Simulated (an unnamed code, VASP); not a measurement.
# Co (zigzag Co chain) in two plane-wave programs

Wanted: the spread between two codes on one cell, functional and k mesh. Of the first pair: The structure shown is the start of the unnamed-code relaxation below; VASP solves that cell, so the two are compared at the walk's first step.

Main program and level: unnamed code; plane waves, with VASP 6.6.1 beside it; PBE.

### 1. Set-up

The cell holds 2 atoms: 2 Co. Cell: a = 9.000 Å, b = 7.500 Å, c = 4.228 Å, α = 90.0°, β = 90.0°, γ = 90.0°. Vacuum lies along a and b. The structure's axis is c.

### 2. The unnamed code: relaxation, PBE

The unnamed code runs on its default PAW (the set named soft_2) files.

The two programs are compared at the cell with which this relaxation starts, whose forces are those of its first step.

The input, input.yaml:

```yaml
crystal:
  lattice:
    - [9.0, 0.0, 0.0]
    - [0.0, 7.5, 0.0]
    - [0.0, 0.0, 4.2275530746]
  atoms:
    - { symbol: Co, position: [0.437560282, 0.5, 0.0], spin: 2.0 }
    - { symbol: Co, position: [0.562439718, 0.5, 0.5], spin: 2.0 }
magnetization:
  spin_polarized: true
kpoints:
  mp_grid: { grid: [1, 1, 19] }
scf:
  occupations: { method: fermi_dirac, width: 0.05 }
hamiltonian:
  xc: pbe
relax:
  cell: { fix: [a, b, alpha, beta, gamma] }
  max_steps: 60
```

Command:

```console
$ dft run input.yaml --threads 4 --pin off --max-ram 8192MiB --backend cpu --events-out ev --progress --plain --runs-dir out
```

Numbers of over 12 decimals in the logs are rounded to 6 here.

Log:

```text
Engine: dft, aarch64-unknown-linux-gnu
Pseudopotentials: kind: paw
Pseudopotential: Co, paw, valence charge 17, recommended cutoff 420 eV (normal), Co.paw
Functional definition: PBE
  parameter kappa = 0.804
  parameter beta = 0.066725
  exchange = pbe_x(kappa = kappa, mu = beta*pi^2/3)
  correlation = pbe_c(beta = beta)
Crystal: 2 atoms, lattice volume = 285.360 Å³
Basis set: ecut = 420 eV, 5569 PW (Γ), exchange–correlation on 128×108×60 points (8 copies of the dense FFT grid, shifted against one another)
Bands: 23, of which v1, the nominal top of the filled ones, is band 17 counted from 1 (16 counted from 0)
Symmetry: 8 space group operations
Space group: Pmma (ITA 51), of the structure as read, at distance tolerance 6.6e-5 Å
Magnetic group: BNS 51.289 (UNI 387), of the structure as read, at distance tolerance 6.6e-5 Å
k-points: 10 of 19
Non-local potential: Co, projectors of the file, l = 0: 3, l = 1: 2, l = 2: 3, l = 3: 1
PAW form: soft (Blöchl's): semilocal exchange-correlation on the pseudo side does not see the compensation charge
PAW one-centre angular grid: Co, 590 points (default); XC on 64 Gauss nodes
Initial density: superposition of atomic densities (neutral atoms: chi_scale 0, normalization atom)
Starting moments: Σ|m| = 4 μB on 2 of 2 sites
Initial wavefunctions: pseudopotential atomic-orbital guess
Functional: x = pbe(κ = 0.804, μ = 0.219515), c = pbe(β = 0.066725)
SCF iter   1: F=—  HF=-10244.464064 eV  |F-HF|=—  |Δ(HF+E_count)|=         —  Δρ=2.98e-2 (↑2.98e-2 ↓1.10e-2)  dr2=4.19e0  dr2_m=5.52e-1  M=4.279 μB ∫|m|=4.402 μB  β_m=0.30  ethr=3.10e-3  ⟨swp⟩=6.2  Hψ=2290  notcnv=0
Mixer restart at iter 1: flushing history
preconditioner: auto → LDOS  [metal: Δε(μ)=0.035 eV  Ē_g=3.735 eV  σ=0.050 eV  W_gap=0.17  n_scr=38 (ndim 8)  ℏωp=9.3 eV  f_vac=0.706  D(μ)=6.05/eV (n_scr^D=38)]
spin=Collinear: LDOS preconditioning applied to the charge; magnetization (m = ρ↑ − ρ↓) channel mixes plain (no charge-response kernel on spin).
SCF iter   2: F=—  HF=-10244.978464 eV  |F-HF|=—  |Δ(HF+E_count)|=   5.14e-1  Δρ=1.63e-2 (↑1.63e-2 ↓8.98e-3)  dr2=1.25e0  dr2_m=3.01e-1  M=4.298 μB ∫|m|=4.482 μB  β_m=0.51  ethr=3.10e-3  ⟨swp⟩=3.0  Hψ=970  notcnv=0
SCF iter   3: F=—  HF=-10245.883691 eV  |F-HF|=—  |Δ(HF+E_count)|=   9.05e-1  Δρ=3.75e-3 (↑3.75e-3 ↓3.60e-3)  dr2=4.91e-2  dr2_m=1.84e-2  M=4.235 μB ∫|m|=4.529 μB  β_m=0.56  ethr=3.10e-3  ⟨swp⟩=3.2  Hψ=865  notcnv=0
SCF iter   4: F=—  HF=-10246.209663 eV  |F-HF|=—  |Δ(HF+E_count)|=         —  Δρ=1.01e-2 (↑1.36e-3 ↓1.01e-2)  dr2=6.75e-2  dr2_m=6.46e-2  M=4.289 μB ∫|m|=4.585 μB  β_m=1.00  ethr=1.44e-4  ⟨swp⟩=3.6  Hψ=1033  notcnv=0
Mixer restart at iter 4: flushing history
SCF iter   5: F=—  HF=-10246.136369 eV  |F-HF|=—  |Δ(HF+E_count)|=   7.33e-2  Δρ=3.29e-3 (↑8.34e-4 ↓3.29e-3)  dr2=1.66e-2  dr2_m=6.63e-3  M=4.215 μB ∫|m|=4.507 μB  β_m=0.56  ethr=1.47e-4  ⟨swp⟩=2.4  Hψ=878  notcnv=0
SCF iter   6: F=—  HF=-10246.143656 eV  |F-HF|=—  |Δ(HF+E_count)|=   7.29e-3  Δρ=1.77e-3 (↑1.77e-3 ↓8.42e-4)  dr2=7.64e-3  dr2_m=1.80e-3  M=4.219 μB ∫|m|=4.517 μB  β_m=0.55  ethr=4.88e-5  ⟨swp⟩=2.0  Hψ=1008  notcnv=0
SCF iter   7: F=—  HF=-10246.142211 eV  |F-HF|=—  |Δ(HF+E_count)|=   1.44e-3  Δρ=1.03e-3 (↑4.41e-4 ↓1.03e-3)  dr2=5.13e-4  dr2_m=1.22e-3  M=4.216 μB ∫|m|=4.506 μB  β_m=0.77  ethr=2.25e-5  ⟨swp⟩=2.0  Hψ=762  notcnv=0
SCF iter   8: F=—  HF=-10246.144922 eV  |F-HF|=—  |Δ(HF+E_count)|=   2.71e-3  Δρ=5.85e-4 (↑7.49e-5 ↓5.85e-4)  dr2=2.48e-4  dr2_m=2.43e-4  M=4.217 μB ∫|m|=4.497 μB  β_m=0.89  ethr=1.51e-6  ⟨swp⟩=2.0  Hψ=897  notcnv=0
SCF iter   9: F=—  HF=-10246.146125 eV  |F-HF|=—  |Δ(HF+E_count)|=   1.20e-3  Δρ=2.61e-4 (↑7.17e-5 ↓2.61e-4)  dr2=1.38e-4  dr2_m=4.25e-5  M=4.217 μB ∫|m|=4.492 μB  β_m=0.90  ethr=7.31e-7  ⟨swp⟩=2.0  Hψ=912  notcnv=0
SCF iter  10: F=—  HF=-10246.146301 eV  |F-HF|=—  |Δ(HF+E_count)|=   1.76e-4  Δρ=8.33e-5 (↑3.97e-5 ↓8.33e-5)  dr2=1.43e-5  dr2_m=4.61e-6  M=4.218 μB ∫|m|=4.490 μB  β_m=0.95  ethr=4.06e-7  ⟨swp⟩=2.0  Hψ=902  notcnv=0
SCF iter  11: F=—  HF=-10246.146304 eV  |F-HF|=—  |Δ(HF+E_count)|=   2.66e-6  Δρ=3.78e-5 (↑1.44e-5 ↓3.78e-5)  dr2=1.79e-6  dr2_m=7.54e-7  M=4.218 μB ∫|m|=4.490 μB  β_m=0.97  ethr=4.19e-8  ⟨swp⟩=2.0  Hψ=727  notcnv=0
SCF iter  12: F=—  HF=-10246.146305 eV  |F-HF|=—  |Δ(HF+E_count)|=   1.25e-6  Δρ=9.76e-6 (↑5.25e-6 ↓9.76e-6)  dr2=1.35e-7  dr2_m=6.48e-8  M=4.218 μB ∫|m|=4.490 μB  β_m=0.98  ethr=5.27e-9  ⟨swp⟩=2.0  Hψ=781  notcnv=0
SCF iter  13: F=-10246.146305 eV  HF=-10246.146305 eV  |F-HF|=6.64e-10  |Δ(HF+E_count)|=   2.25e-7  Δρ=1.35e-6 (↑1.22e-6 ↓1.35e-6)  dr2=4.80e-9  dr2_m=1.77e-9  M=4.218 μB ∫|m|=4.490 μB  ethr=2.94e-10  ⟨swp⟩=2.9  Hψ=1743  notcnv=0
SCF 1 converged in 13 iterations: F = -10246.146305 eV  dr2 = 4.80e-9
  greatest PAW one-centre occupation: 1.003 electrons in one spin orbital (limit 2), on the Co atom at site 1 (counted from 0), in its partial waves of l = 1
[...]
SCF iter  15: F=-10247.705361 eV  HF=-10247.705361 eV  |F-HF|=1.64e-11  |Δ(HF+E_count)|=  2.00e-10  Δρ=4.83e-8 (↑2.42e-8 ↓4.83e-8)  dr2=4.67e-12  dr2_m=1.70e-12  M=4.270 μB ∫|m|=4.438 μB  ethr=1.00e-12  ⟨swp⟩=5.2  Hψ=2492  notcnv=0
SCF 15 converged in 15 iterations: F = -10247.705361 eV  dr2 = 4.67e-12
relax step  15: F+E_penalty+E_count = -10247.70536061 eV  Δ(F+E_penalty+E_count) = -9.846e-3 eV  max|allowed force component| = 2.875e-2 eV/Å  Δτ_max = 0.0077 Å  P = +0.015 GPa  Ω = 156.932 Å³  energy of the carried Pulay correction = +1.433e-2 eV  fix = [a, b, alpha, beta, gamma]  reactions: a +0.093, b -0.146 GPa  (15 SCF iters, accepted)
[...]
relax step  16: F+E_penalty+E_count = -10247.70551492 eV  Δ(F+E_penalty+E_count) = -1.543e-4 eV  max|allowed force component| = 7.799e-3 eV/Å  Δτ_max = 0.0027 Å  P = -0.008 GPa  Ω = 157.346 Å³  energy of the carried Pulay correction = +1.427e-2 eV  fix = [a, b, alpha, beta, gamma]  reactions: a +0.132, b -0.146 GPa  (6 SCF iters, dr2 threshold 5.17e-8 eV, accepted)
[...]
relax step  17: F+E_penalty+E_count = -10247.69987353 eV  Δ(F+E_penalty+E_count) = +5.641e-3 eV  max|allowed force component| = 7.808e-3 eV/Å  Δτ_max = 0.0000 Å  P = -0.017 GPa  Ω = 157.346 Å³  fix = [a, b, alpha, beta, gamma]  reactions: a +0.131, b -0.152 GPa  stress off target by 2.91e-2 GPa on what of the cell is left free  SCF on the basis re-selected at this cell (its energy is not comparable with the rows above)  (12 SCF iters)
basis re-selected at this cell: Δ(F+E_penalty+E_count) = +5.641e-3 eV, ΔP = -0.008 GPa vs the last step (what re-selecting the basis moved, of the pressure what is left beyond the Pulay correction that the steps carried, after the strain that the cell walked since its last selection, with what the two solves' SCF thresholds leave and, on support functions, any second-order correction that the steps lacked; it is no measure of the basis error at this ecutwfc). The dense FFT grid was sized anew with the basis: this SCF ran on 64×54×16 points, the steps before it on 64×54×30, so part of this shift can come from that change (see relax.cell in the input reference). [rest of the remark cut]
SCF converged after 12 iterations
Magnetization: 4.2754 μB (19.1377 up, 14.8623 down)
Absolute magnetization: 4.4464 μB (∫|ρ↑−ρ↓|, with the PAW one-centre terms)
Spin contamination: 0.0467 ħ² per cell (⟨S²⟩ above its minimum at these occupations)
Per-site moments (μB) at R_I (Å): [(1.968705, 0.932741), (1.968705, 0.932741)]
Free energy (F): -10247.699874 eV
Harris-Foulkes:  -10247.699874 eV  (|F-HF|=1.09e-11)
Internal energy: -10247.657210 eV  (E = F + TS)
E sigma→0 (E₀):  -10247.678542 eV
Entropy (-TS):   -0.042663 eV (-21.332 meV/atom)
Fermi energy:    -0.973353 eV
--- Per-component energies (eV) ---
  E_band       = -1149.641328
  E_kinetic    = 904.347589
  E_local      = -16238.073730  (includes V_loc(G=0)·N_el)
  E_nonlocal   = 921.621354
  E_hartree    = 7330.292546
  E_xc         = -311.779960
  E_vxc        = -401.686585  (∫ρ·V_xc dr)
  E_paw        = -3040.896122  (= ΣΔE_a)
  E_vpaw       = -996.434843  (= ΣTr[D̂ρ^β])
  E_aug_tail   = 0.000155  (compensation charges beyond the density's cutoff)
  E_ewald      = 186.830958
  E_smearing   = -0.042663  (= −TS)
  E_closure    = 0.000000  (closes the sum)
  Σ components = -10247.699874   (vs F -10247.699874, Δ=0.00e0)
--- Forces (eV/Å), atoms counted from 1 ---
  atom   1  Co     0.00780758    -0.00000000    -0.00000000
  atom   2  Co    -0.00780758    -0.00000000     0.00000000
  max |Σ_I F_I| component: 1.73e-18 eV/Å
--- Stress (GPa, compression-positive) ---
        0.130864       0.000000      -0.000000
        0.000000      -0.151884       0.000000
       -0.000000       0.000000      -0.029059
  P = ⅓ Tr σ = -0.0167 GPa (-0.167 kbar)
--- Relaxed structure (16 steps of the walk, 13 accepted, 1 SCFs on fresh bases) ---
  F+E_penalty+E_count = -10247.69987353 eV   max|allowed force component| = 7.808e-3 eV/Å   (the final SCF, on the basis selected at the relaxed cell)
  cell:  # Å, volume = 157.3458 Å³
    - [9.0, 0, 0]
    - [0, 7.5, 0]
    - [0, 0, 2.331048]
  atoms:
    - { symbol: Co, position: [0.392352, 0.500000, 0] }
    - { symbol: Co, position: [0.607648, 0.500000, 0.500000] }
```

It took 69 s on 4 threads of Arm Neoverse V2, shared host.

Reading the cycles: dr2 is the Hartree energy of the density residual (eV), the measure of convergence; HF is the Harris–Foulkes estimate of the energy, which meets the free energy F at convergence.

### 3. VASP: single point, PBE, start cell, pair 1

The same cell, functional, mesh and smearing now go to VASP, with its own data sets.

Lines of VASP's logs that name or quote its potential files are left out.

The input, INCAR:

```
SYSTEM = Co
PREC = Accurate
ENCUT = 520
EDIFF = 1E-06
NELM = 200
ISMEAR = -1
SIGMA = 0.05
LREAL = .FALSE.
ALGO = Normal
GGA = PE
NBANDS = 19
ISPIN = 2
MAGMOM = 1.97 1.97
LASPH = .TRUE.
LMAXMIX = 4
LORBIT = 11
LWAVE = .FALSE.
LCHARG = .FALSE.
ISIF = 2
GGA_COMPAT = .FALSE.
KPAR = 2
```

The input, POSCAR:

```
Co
1.0
    9.0000000000      0.0000000000      0.0000000000
    0.0000000000      7.5000000000      0.0000000000
    0.0000000000      0.0000000000      4.2275530000
Co
2
Direct
    0.4375603333      0.5000000000      0.0000000000
    0.5624396667      0.5000000000      0.5000001183
```

The input, KPOINTS:

```
Automatic mesh
0
Gamma
1 1 19
0 0 0
```

The projector-augmented-wave data sets are Co (PBE family, release 64).

Command:

```console
$ mpirun -np 2 vasp_std
```

Log:

```text
[banner, memory and clock lines left out]
running    2 mpi-ranks, on    1 nodes
 distrk:  each k-point on    1 cores,    2 groups
 distr:  one band on    1 cores,    1 groups

 POSCAR found type information on POSCAR Co
 POSCAR found :  1 types and       2 ions
 LDA part: xc-table for (Slater+PW92), standard interpolation
 POSCAR, INCAR and KPOINTS ok, starting setup
 FFT: planning ... GRIDC
 FFT: planning ... GRID_SOFT
 FFT: planning ... GRID
 WAVECAR not read
 entering main loop
       N       E                     dE             d eps       ncg     rms          rms(c)
DAV:   1     0.798004285379E+02    0.79800E+02   -0.52740E+03   760   0.652E+02
DAV:   2    -0.528535102086E+01   -0.85086E+02   -0.74627E+02   778   0.157E+02
DAV:   3    -0.845468745219E+01   -0.31693E+01   -0.31077E+01   899   0.361E+01
DAV:   4    -0.849176158553E+01   -0.37074E-01   -0.37043E-01   856   0.525E+00
DAV:   5    -0.849311872935E+01   -0.13571E-02   -0.13571E-02   947   0.661E-01    0.916E+00
DAV:   6    -0.827126933429E+01    0.22185E+00   -0.11780E+01   811   0.391E+01    0.818E+00
DAV:   7    -0.791747017405E+01    0.35380E+00   -0.26282E+00   781   0.183E+01    0.246E+00
DAV:   8    -0.791954475120E+01   -0.20746E-02   -0.10119E-01   808   0.202E+00    0.145E+00
DAV:   9    -0.794941938617E+01   -0.29875E-01   -0.12422E-01   871   0.246E+00    0.115E+00
DAV:  10    -0.795942314466E+01   -0.10004E-01   -0.19064E-02   882   0.119E+00    0.955E-01
DAV:  11    -0.796963894382E+01   -0.10216E-01   -0.44369E-02   838   0.218E+00    0.438E-01
DAV:  12    -0.797202776457E+01   -0.23888E-02   -0.12085E-02   868   0.958E-01    0.286E-01
DAV:  13    -0.797263984888E+01   -0.61208E-03   -0.20129E-03   848   0.487E-01    0.177E-01
DAV:  14    -0.797310225799E+01   -0.46241E-03   -0.85612E-04   763   0.292E-01    0.101E-01
DAV:  15    -0.797352759048E+01   -0.42533E-03   -0.93630E-04   791   0.319E-01    0.370E-02
DAV:  16    -0.797372007022E+01   -0.19248E-03   -0.16134E-04   781   0.110E-01    0.229E-02
DAV:  17    -0.797380902498E+01   -0.88955E-04   -0.82990E-05   806   0.812E-02    0.140E-02
DAV:  18    -0.797390346303E+01   -0.94438E-04   -0.37052E-05   769   0.537E-02    0.126E-02
DAV:  19    -0.797391958738E+01   -0.16124E-04   -0.20470E-05   781   0.419E-02    0.649E-03
DAV:  20    -0.797392557405E+01   -0.59867E-05   -0.74397E-06   768   0.231E-02    0.317E-03
DAV:  21    -0.797392518598E+01    0.38807E-06   -0.26572E-06   777   0.162E-02
   1 F= -.79739252E+01 E0= -.79642368E+01  d E =-.193768E-01  mag=     4.2137
```

[end of part 1 of 2]

[Lines on the potential files, build, host, timing and source positions are cut from VASP's logs without a mark.]

[Logs are printed without paths, hosts, clocks, repeated set-up lines and the standing remarks that a program may print on its own settings, such as how far it seeks lower states.]

[Hosts, paths, dates, database ids (printed as entryN), source tags and the programs' standing remarks are cut or masked in the printed files.]

[VASP runs that did not converge can be left out without a line of their own.]
